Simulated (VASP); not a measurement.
# YSi2 (P6/mmm) in VASP: notebook

Runs on YSi2. Level: PBEsol. Tasks: single point.

Program: VASP 6.6.1. These are calculated values, not measurements. Logs are shortened: lines on timing, memory, paths and dates and some standing lists are left out, and cuts for length are marked.

### 1 The cell of the first run

It takes space group P6/mmm (No. 191, hexagonal). Conventional cell: a = 4.032 Å, b = 4.032 Å, c = 3.808 Å, α = 90.00°, β = 90.00°, γ = 120.00°. Within 4.1 Å of Y (site symmetry 6/mmm) lie 12 Si at 3.01 Å and 8 Y at 3.81 to 4.03 Å. Within 3.1 Å of Si (site symmetry -6m2) lie 3 Si at 2.33 Å and 6 Y at 3.01 Å.

### 2 Single point, PBEsol (17.87 Å³/atom)

INCAR reads:

```
SYSTEM = YSi2
PREC     = Accurate       ! precision mode
ENCUT    = 520            ! plane-wave cutoff, eV
EDIFF    = 1E-6           ! SCF threshold, eV
ISMEAR   = 0              ! smearing method
SIGMA    = 0.05           ! smearing width, eV
LREAL    = .FALSE.        ! projectors in reciprocal space
LASPH    = .TRUE.         ! aspherical terms in the spheres
NELM     = 80             ! most SCF steps
ALGO     = Normal         ! electronic algorithm
ISIF     = 2              ! what is computed and relaxed
LWAVE    = .FALSE.        ! write WAVECAR
LCHARG   = .FALSE.        ! write CHGCAR
GGA      = PS             ! functional
NBANDS   = 16             ! bands
```

KPOINTS reads:

```
Automatic mesh
0
G
  10 10 8
  0 0 0
```

POSCAR reads:

```
YSi2
1.0
    4.0319888015      0.0000000000      0.0000000000
   -2.0159944007      3.4918047299      0.0000000000
    0.0000000000      0.0000000000      3.8080824818
Y Si
1 2
Direct
    0.0000000000      0.0000000000      0.0000000000
    0.3333333333      0.6666666667      0.5000000000
    0.6666666667      0.3333333333      0.5000000000
```

Potentials or basis: VASP PAW PBE potentials, release 64 (Y_sv, Si).

The run is started by

```
> cat potpaw_PBE.64/Y_sv/POTCAR potpaw_PBE.64/Si/POTCAR > POTCAR
> mpirun -np 1 vasp_std > vasp.out
```

OUTCAR:

```text
SYSTEM = YSi2
   PREC = Accurate
   ENCUT = 520
   EDIFF = 1E-6
   ISMEAR = 0
   LREAL = .FALSE.
   LASPH = .TRUE.
   NELM = 80
   ISIF = 2
   GGA = PS

 ion  position               nearest neighbor table
   1  0.000  0.000  0.000-   2 3.01   3 3.01   2 3.01   3 3.01   2 3.01   2 3.01   3 3.01   3 3.01
                             3 3.01   3 3.01   2 3.01   2 3.01
   2  0.333  0.667  0.500-   3 2.33   3 2.33   3 2.33   1 3.01   1 3.01   1 3.01   1 3.01   1 3.01
                             1 3.01
   3  0.667  0.333  0.500-   2 2.33   2 2.33   2 2.33   1 3.01   1 3.01   1 3.01   1 3.01   1 3.01
                             1 3.01

  LATTYP: Found a hexagonal cell.
 ALAT       =     4.0319888015
 C/A-ratio  =     0.9444675244

  Lattice vectors:

 A1 = (   4.0319888015,   0.0000000000,   0.0000000000)
 A2 = (  -2.0159944007,   3.4918047299,   0.0000000000)
 A3 = (   0.0000000000,   0.0000000000,   3.8080824818)

Analysis of symmetry for initial positions (statically):
=====================================================================
 Subroutine PRICEL returns:
 Original cell was already a primitive cell.

 Routine SETGRP: Setting up the symmetry group for a
 hexagonal supercell.

 Subroutine GETGRP returns: Found 24 space group operations
 (whereof 24 operations were pure point group operations)
 out of a pool of 24 trial point group operations.

The static configuration has the point symmetry D_6h.

Analysis of symmetry for dynamics (positions and initial velocities):
=====================================================================
 Subroutine PRICEL returns:
 Original cell was already a primitive cell.

 Routine SETGRP: Setting up the symmetry group for a
 hexagonal supercell.

 Subroutine GETGRP returns: Found 24 space group operations
 (whereof 24 operations were pure point group operations)
 out of a pool of 24 trial point group operations.

The dynamic configuration has the point symmetry D_6h.

 Subroutine INISYM returns: Found 24 space group operations
 (whereof 24 operations are pure point group operations),
 and found     1 'primitive' translations

----------------------------------------------------------------------------------------

                                     Primitive cell

  volume of cell :      53.6137

  direct lattice vectors                    reciprocal lattice vectors
     4.031988801  0.000000000  0.000000000     0.248016562  0.143192429  0.000000000
    -2.015994401  3.491804730  0.000000000     0.000000000  0.286384858  0.000000000
     0.000000000  0.000000000  3.808082482     0.000000000  0.000000000  0.262599354

  length of vectors
     4.031988801  4.031988801  3.808082482     0.286384858  0.286384858  0.262599354

  position of ions in fractional coordinates (direct lattice)
     0.000000000  0.000000000  0.000000000
     0.333333333  0.666666667  0.500000000
     0.666666667  0.333333333  0.500000000

  ion indices of the primitive-cell ions
   primitive index   ion index
                 1           1
                 2           2
                 3           3

----------------------------------------------------------------------------------------

 KPOINTS: Automatic mesh

Automatic generation of k-mesh.
 Grid dimensions read from file:
 generate k-points for:   10   10    8

 Generating k-lattice:

  Cartesian coordinates                     Fractional coordinates (reciprocal lattice)
     0.024801656  0.014319243  0.000000000     0.100000000  0.000000000  0.000000000
     0.000000000  0.028638486  0.000000000     0.000000000  0.100000000  0.000000000
     0.000000000  0.000000000  0.032824919     0.000000000  0.000000000  0.125000000

  Length of vectors
     0.028638486  0.028638486  0.032824919

  Shift w.r.t. Gamma in fractional coordinates (k-lattice)
     0.000000000  0.000000000  0.000000000

 Subroutine IBZKPT returns following result:
 ===========================================

 Found     70 irreducible k-points:

 Following reciprocal coordinates:
            Coordinates               Weight
  0.000000  0.000000  0.000000      1.000000
  0.100000  0.000000  0.000000      6.000000
  0.200000  0.000000  0.000000      6.000000
  0.300000  0.000000  0.000000      6.000000
  0.400000  0.000000  0.000000      6.000000
  0.500000  0.000000  0.000000      3.000000
[... 16 lines left out ...]
  0.300000  0.100000  0.125000     24.000000
  0.400000  0.100000  0.125000     24.000000
 [... further k-points ...]
   k-points           NKPTS =     70   k-points in BZ     NKDIM =     70   number of bands    NBANDS=     16
   number of dos      NEDOS =    301   number of ions     NIONS =      3
   total plane-waves  NPLWV =  25200
   dimension x,y,z NGX =    30 NGY =   30 NGZ =   28
   dimension x,y,z NGXF=    60 NGYF=   60 NGZF=   56
   ions per type =               1   2
   NGX,Y,Z   is equivalent  to a cutoff of  12.37, 12.37, 12.22 a.u.
   NGXF,Y,Z  is equivalent  to a cutoff of  24.74, 24.74, 24.45 a.u.
 SYSTEM =  YSi2
   PREC   = accura    normal or accurate (medium, high low for compatibility)
   ISTART =      0    job   : 0-new  1-cont  2-samecut
   ICHARG =      2    charge: 1-file 2-atom 10-const
   ISPIN  =      1    spin polarized calculation?
   LNONCOLLINEAR =      F non collinear calculations
   LSORBIT =      F    spin-orbit coupling
   LASPH  =      T    aspherical Exc in radial PAW
   ENCUT  =  520.0 eV  38.22 Ry    6.18 a.u.   7.50  7.50  7.08*2*pi/ulx,y,z
   NELM   =     80;   NELMIN=  2; NELMDL= -5     # of ELM steps
   EDIFF  = 0.1E-05   stopping-criterion for ELM
   LREAL  =      F    real-space projection
   EDIFFG = 0.1E-04   stopping-criterion for IOM
   NSW    =      0    number of steps for IOM
   IBRION =     -1    ionic relax: 0-MD 1-quasi-New 2-CG
   NFREE  =      0    steps in history (QN), initial steepest desc. (CG)
   ISIF   =      2    stress and relaxation
   ISYM   =      2    0-nonsym 1-usesym 2-fastsym
   POTIM  = 0.5000    time-step for ionic-motion
   TEBEG  =    0.0;   TEEND  =   0.0 temperature during run
   PSTRESS=    0.0 pullay stress
   NELECT =      19.0000    total number of electrons
   NUPDOWN=      -1.0000    fix difference up-down
   EMIN   =  10.00;   EMAX   =-10.00  energy-range for DOS
   EFERMI =   0.00;   METHOD = LEGACY
   ISMEAR =     0;   SIGMA  =   0.05  broadening in eV -4-tet -1-fermi 0-gaus
   EFERMI_NEDOS =   21; number of points for ismear=-14 and -15
   IALGO  =     38    algorithm
   IMIX   =      4    mixing-type and parameters
     AMIX     =   0.40;   BMIX     =  1.00
     AMIX_MAG =   1.60;   BMIX_MAG =  1.00
  volume/ion in A,a.u.               =      17.87       120.60
  Fermi-wavevector in a.u.,A,eV,Ry     =   1.158513  2.189272 18.261085  1.342152
  Thomas-Fermi vector in A             =   2.295114
   LORBIT       =      0    0 simple, 1 ext, 2 COOP (PROOUT), +10 PAW based schemes
   GGA     = PS    functional components
   LHFCALC =     F    Hartree Fock is set to
   AEXX    =    0.0000 exact exchange contribution
   IVDW    =     0    specifies the selected vdW correction
   LEPSILON=     F    determine dielectric tensor
   LRPA    =     F    only Hartree local field effects (RPA)
 non-spin polarized calculation
 Gauss-broadening in eV      SIGMA  =   0.05
  energy-cutoff  :      520.00
  volume of cell :       53.61
 maximum number of plane-waves:      1460
 NGX is ok and might be reduce to    30
   NGX = 15   NGY = 15   NGZ = 15

 number of electron      18.9999999 magnetization

 Free energy of the ion-electron system (eV)
  ---------------------------------------------------
  ext. energy  EPLUGINS =         0.00000000
  ---------------------------------------------------
  free energy    TOTEN  =       -20.13736600 eV

  energy without entropy =      -20.13452809  energy(sigma->0) =      -20.13594705

 E-fermi :   7.5761     XC(G=0): -10.9454

 val. band max:        7.5310973251   @ k =   0.3000   0.1000   0.5000
 cond. band min:       7.6010516398   @ k =   0.3000   0.0000   0.2500
 fundamental gap:      0.0699543147
 Fermi energy:         7.5760536161

 k-point     1 :       0.0000    0.0000    0.0000
  band No.  band energies     occupation
      1     -34.7375      2.00000
      2     -14.7908      2.00000
      3     -14.7908      2.00000
      4     -14.7756      2.00000
      5      -4.8056      2.00000
      6       3.9081      2.00000
[... 8 lines left out ...]
     15      11.7278      0.00000
     16      11.7289      0.00000

 k-point     2 :       0.1000    0.0000    0.0000
  band No.  band energies     occupation
      1     -34.7364      2.00000
      2     -14.8124      2.00000
      3     -14.7954      2.00000
      4     -14.7727      2.00000
      5      -4.6719      2.00000
      6       3.1277      2.00000
[... 8 lines left out ...]
     15      11.6773      0.00000
     16      11.9665      0.00000

 k-point     3 :       0.2000    0.0000    0.0000
  band No.  band energies     occupation
      1     -34.7334      2.00000
      2     -14.8681      2.00000
      3     -14.8073      2.00000
      4     -14.7650      2.00000
      5      -4.2822      2.00000
      6       1.8339      2.00000
[... 8 lines left out ...]
     15      11.4485      0.00000
     16      12.4668      0.00000

 k-point     4 :       0.3000    0.0000    0.0000
  band No.  band energies     occupation
      1     -34.7297      2.00000
      2     -14.9351      2.00000
      3     -14.8219      2.00000
      4     -14.7555      2.00000
      5      -3.6679      2.00000
      6       0.5525      2.00000
[... 8 lines left out ...]
     15      11.4949      0.00000
     16      13.1994      0.00000
[... 324 lines left out ...]
 k-point    22 :       0.2000    0.1000    0.1250
  band No.  band energies     occupation
      1     -34.7291      2.00000
      2     -14.9009      2.00000
      3     -14.8178      2.00000
      4     -14.7971      2.00000
      5      -3.8011      2.00000
      6       1.1594      2.00000
[... 8 lines left out ...]
     15      11.3590      0.00000
     16      12.1980      0.00000

 k-point    23 :       0.3000    0.1000    0.1250
  band No.  band energies     occupation
      1     -34.7258      2.00000
      2     -14.9551      2.00000
      3     -14.8348      2.00000
      4     -14.7869      2.00000
      5      -3.1377      2.00000
      6       0.0069      2.00000
[... 8 lines left out ...]
     15      12.2089      0.00000
     16      13.0158      0.00000

 k-point    24 :       0.4000    0.1000    0.1250
  band No.  band energies     occupation
      1     -34.7237      2.00000
      2     -14.9881      2.00000
      3     -14.8453      2.00000
      4     -14.7805      2.00000
      5      -2.3939      2.00000
      6      -0.9864      2.00000
[... 8 lines left out ...]
     15      12.3257      0.00000
     16      13.8156      0.00000

 [... further k-points ...]

------------------------ aborting loop because EDIFF is reached ----------------------------------------

  FORCE on cell =-STRESS in cart. coord.  units (eV):
  Direction    XX          YY          ZZ          XY          YZ          ZX
  --------------------------------------------------------------------------------------
  -------------------------------------------------------------------------------------
  Total        1.3899560      1.3899560      1.3737415      0.0000000     -0.0000000      0.0000000
  in kB       41.5370859     41.5370859     41.0525370      0.0000000     -0.0000000      0.0000000
  external PRESSURE =      41.3755696 kB  Pullay stress =       0.0000000 kB

 VOLUME and BASIS-vectors are now :
 -----------------------------------------------------------------------------
  energy-cutoff  :      520.00
  volume of cell :       53.61
      direct lattice vectors                 reciprocal lattice vectors
     4.031988801  0.000000000  0.000000000     0.248016562  0.143192429  0.000000000
    -2.015994401  3.491804730  0.000000000     0.000000000  0.286384858  0.000000000
     0.000000000  0.000000000  3.808082482     0.000000000  0.000000000  0.262599354

 POSITION                                       TOTAL-FORCE (eV/Angst)
 -----------------------------------------------------------------------------------
      0.00000      0.00000      0.00000         0.000000     -0.000000     -0.000000
     -0.00000      2.32787      1.90404        -0.000000      0.000000      0.000000
      2.01599      1.16393      1.90404         0.000000     -0.000000     -0.000000
 -----------------------------------------------------------------------------------
    total drift:                                0.000000     -0.000000      0.000000

  FREE ENERGIE OF THE ION-ELECTRON SYSTEM (eV)
  ---------------------------------------------------
  free  energy   TOTEN  =       -20.1373660032 eV

  energy  without entropy=      -20.1345280936  energy(sigma->0) =      -20.13594705
```

It took 21 s on 1 thread of Intel Xeon 6975P-C (Granite Rapids), shared host; peak memory 0.21 GiB.

What came out:

- Free energy: -20.1374 eV
- Pressure: 4.1 GPa
- Band gap on the k mesh: zero (an odd number of electrons rules out a gap without spin polarisation)

Levels at points of the mesh, in eV from the Fermi level:
| k point | band 5 | band 6 | band 7 | band 8 | band 9 | band 10 | band 11 | band 12 | band 13 | band 14 |
| --- | --- | --- | --- | --- | --- | --- | --- | --- | --- | --- |
| (0.00, 0.00, 0.00) | -12.38 | -3.67 | -3.67 | -1.91 | -1.54 | -1.22 | 1.03 | 1.03 | 2.70 | 2.70 |
| (0.50, 0.00, 0.00) | -9.82 | -8.97 | -4.01 | -2.85 | -2.30 | 1.22 | 1.67 | 2.85 | 3.06 | 3.26 |
| (0.00, 0.00, 0.50) | -11.09 | -6.30 | -2.58 | -2.58 | -1.40 | -1.40 | 0.15 | 0.43 | 0.43 | 2.36 |
| (0.50, 0.00, 0.50) | -10.03 | -7.71 | -4.72 | -3.61 | -3.35 | -0.20 | 3.70 | 3.71 | 4.09 | 4.29 |

Caveat: the cell stands under pressure; the PAW data sets were made with another functional, which shifts forces and pressure a little; an odd number of electrons without spin polarisation forces a metal; a magnetic or distorted state may lie lower.

### 3 Single point, PBEsol (18.24 Å³/atom)

This run uses another cell than the first one, of 18.24 Å³/atom.

INCAR reads:

```
PREC = Accurate
ENCUT = 520
EDIFF = 1E-6
ISMEAR = 0
SIGMA = 0.05
LREAL = False
LASPH = True
NELM = 100
ALGO = Normal
ISIF = 2
LWAVE = False
LCHARG = False
GGA = PS
NBANDS = 16
```

KPOINTS reads:

```
regular mesh
0
Gamma
  10 10 8
```

POSCAR reads:

```
YSi2
1.0
    4.0520707942      0.0000000000      0.0000000000
   -2.0260353971      3.5091962457      0.0000000000
    0.0000000000      0.0000000000      3.8489810673
Y Si
1 2
Direct
    0.0000000000      0.0000000000      0.0000000000
    0.3333333333      0.6666666667      0.5000000000
    0.6666666667      0.3333333333      0.5000000000
```

Potentials or basis: VASP PAW PBE potentials, release 64 (Y_sv, Si).

The run is started by

```
> cat potpaw_PBE.64/Y_sv/POTCAR potpaw_PBE.64/Si/POTCAR > POTCAR
> mpirun -np 1 vasp_std > vasp.out
```

Wall time 24 s (1 thread of Intel Xeon 6975P-C (Granite Rapids), shared host); peak memory 0.22 GiB.

Results (log left out):

- Free energy: -20.1585 eV
- Pressure: 2.0 GPa
- Band gap on the k mesh: zero (an odd number of electrons rules out a gap without spin polarisation)

Stress tensor (GPa, compression positive):
```
2.06 0.00 0.00
0.00 2.06 0.00
0.00 0.00 1.88
```

Levels at points of the mesh, in eV from the Fermi level:
```
           k point  band 6  band 7  band 8  band 9  band 10  band 11  band 12  band 13
(0.00, 0.00, 0.00)   -3.59   -3.59   -1.95   -1.49    -1.24     1.04     1.04     2.66
(0.50, 0.00, 0.00)   -8.88   -3.97   -2.78   -2.29     1.16     1.65     2.85     2.96
(0.00, 0.00, 0.50)   -6.21   -2.54   -2.54   -1.32    -1.32     0.03     0.47     0.47
(0.50, 0.00, 0.50)   -7.68   -4.64   -3.53   -3.31    -0.24     3.63     3.65     4.07
```

Caveat: the PAW data sets were made with another functional, which shifts forces and pressure a little; an odd number of electrons without spin polarisation forces a metal; a magnetic or distorted state may lie lower.

### 4 Single point, PBEsol

This run uses another cell than the first one, of 18.62 Å³/atom.

Changes to INCAR since step 3:

```diff
@@ -7,3 +7,3 @@
 LASPH = True
-NELM = 100
+NELM = 80
 ALGO = Normal
```

KPOINTS reads:

```
Automatic mesh
0
Gamma
  10 10 8
```

POSCAR reads:

```
YSi2
1.0
    4.0751285067      0.0000000000      0.0000000000
   -2.0375642534      3.5291648104      0.0000000000
    0.0000000000      0.0000000000      3.8832122667
Y Si
1 2
Direct
    0.0000000000      0.0000000000      0.0000000000
    0.3333333333      0.6666666667      0.5000000000
    0.6666666667      0.3333333333      0.5000000000
```

The run is started by

```
> cat potpaw_PBE.64/Y_sv/POTCAR potpaw_PBE.64/Si/POTCAR > POTCAR
> mpirun -np 1 vasp_std > vasp.out
```

It took 24 s on 1 thread of Intel Xeon 6975P-C (Granite Rapids), shared host; peak memory 0.22 GiB.

It converged, with:

| Item | Value |
| --- | --- |
| Free energy | -20.1655 eV |
| Pressure | 0.0 GPa |
| Band gap on the k mesh | zero (an odd number of electrons rules out a gap without spin polarisation) |

Stress tensor (GPa, compression positive):
```
 0.07  0.00  0.00
 0.00  0.07  0.00
 0.00  0.00 -0.02
```

Levels at points of the mesh, in eV from the Fermi level:
```tsv
k point	band 7	band 8	band 9	band 10	band 11	band 12
(0.00, 0.00, 0.00)	-3.51	-1.96	-1.42	-1.29	1.05	1.05
(0.50, 0.00, 0.00)	-3.92	-2.71	-2.26	1.13	1.65	2.83
(0.00, 0.00, 0.50)	-2.50	-2.50	-1.25	-1.25	-0.09	0.52
(0.50, 0.00, 0.50)	-4.55	-3.44	-3.27	-0.27	3.55	3.61
```

Caveat: the PAW data sets were made with another functional, which shifts forces and pressure a little; an odd number of electrons without spin polarisation forces a metal; a magnetic or distorted state may lie lower.

### 5 Single point, PBEsol

This run uses another cell than the first one, of 18.62 Å³/atom.

INCAR reads:

```
SYSTEM = YSi2
PREC = Accurate
ENCUT = 520
EDIFF = 1E-6
ISMEAR = 0
SIGMA = 0.05
LREAL = .False.
LASPH = .True.
NELM = 80
ALGO = Normal
ISIF = 2
LWAVE = .False.
LCHARG = .False.
GGA = PS
NBANDS = 16
```

KPOINTS reads:

```
regular mesh
0
Gamma
  10 10 8
  0 0 0
```

POSCAR is that of step 4.

The run is started by

```
> cat potpaw_PBE.64/Y_sv/POTCAR potpaw_PBE.64/Si/POTCAR > POTCAR
> mpirun -np 1 vasp_std > vasp.out
```

Run time: 24 s. Hardware: 1 thread of Intel Xeon 6975P-C (Granite Rapids), shared host; peak memory 0.22 GiB.

It converged, with:

```yaml
Free_energy: -20.1655 eV
Pressure: 0.0 GPa
Band_gap_on_the_k_mesh: zero (an odd number of electrons rules out a gap without spin polarisation)
```

Stress tensor (GPa, compression positive):
```
 0.07  0.00  0.00
 0.00  0.07  0.00
 0.00  0.00 -0.02
```

Levels at points of the mesh, in eV from the Fermi level:
```tsv
k point	band 5	band 6	band 7	band 8	band 9	band 10	band 11	band 12	band 13	band 14
(0.00, 0.00, 0.00)	-12.15	-3.51	-3.51	-1.96	-1.42	-1.29	1.05	1.05	2.63	2.63
(0.50, 0.00, 0.00)	-9.69	-8.78	-3.92	-2.71	-2.26	1.13	1.65	2.83	2.87	3.22
(0.00, 0.00, 0.50)	-10.99	-6.11	-2.50	-2.50	-1.25	-1.25	-0.09	0.52	0.52	2.39
(0.50, 0.00, 0.50)	-9.85	-7.64	-4.55	-3.44	-3.27	-0.27	3.55	3.61	4.06	4.19
```

Caveat: the PAW data sets were made with another functional, which shifts forces and pressure a little; an odd number of electrons without spin polarisation forces a metal; a magnetic or distorted state may lie lower.

(Continued in part 2 of 2.)

The gap in the log of VASP goes by the Fermi energy; the results here count the filled bands.